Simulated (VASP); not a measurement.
Here is the system:

```
CELL_PARAMETERS angstrom
      0.00000     3.23582     3.22124
      3.10247     0.00000     3.22124
      3.10247     3.23582     0.00000
ATOMIC_POSITIONS crystal
  Mg 0.25000 0.25000 0.25000
  Mg 0.75000 0.75000 0.75000
  Si 0.98877 0.01123 0.01123
```

All values below come from PBE GGA, VASP's PBE PAW potentials (set 64) (plane waves; VASP 6.6.1). Numerical set-up: 400 eV cut-off, 6×6×6 Γ-centred mesh, Gaussian smearing of 0.050 eV, potentials Mg Si.

Q: Give the stress tensor in GPa (positive for a compressed cell).

A: 
```
 2.05   0.00   0.00
 0.00  -1.58   0.00
 0.00   0.00  -1.15
```
The pressure is its mean diagonal, -0.23 GPa.

The compound is Mg2Si in the antifluorite structure. The cell was not relaxed at this level, atoms are displaced from their ideal sites.
